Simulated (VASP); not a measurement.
Data:

```yaml
crystal:
  lattice:
    - [3.26926, 0.00000, 0.00000]
    - [-1.63463, 2.83127, 0.00000]
    - [0.00000, 0.00000, 19.65383]
  atoms:
    - { symbol: Mo, position: [0.66667, 0.33333, 0.50000] }
    - { symbol: Se, position: [0.33333, 0.66667, 0.58472] }
    - { symbol: Se, position: [0.33333, 0.66667, 0.41528] }
```

The numbers are results of PBEsol GGA, VASP's PBE PAW potentials (set 64) (plane waves; VASP), not measurements. Run with PREC = Normal, 400 eV cut-off, 12×12×1 Γ-centred mesh, Gaussian smearing of 0.050 eV, potentials Mo_sv Se.

Question: Predict the energy per atom (σ→0), band gap (on the k-mesh) with the smallest direct gap where there is one.

Answer: 
| Property | Result |
|---|---|
| band gap (on the k-mesh) | 1.58 eV |
| smallest direct gap (on the k-mesh) | 1.58 eV |
| energy per atom (σ→0) | -7.196 eV/atom |

The absolute energy has meaning only against runs of the same code, potentials and settings.

The cell is a sheet with vacuum, built from MoSe2 (2H layered).
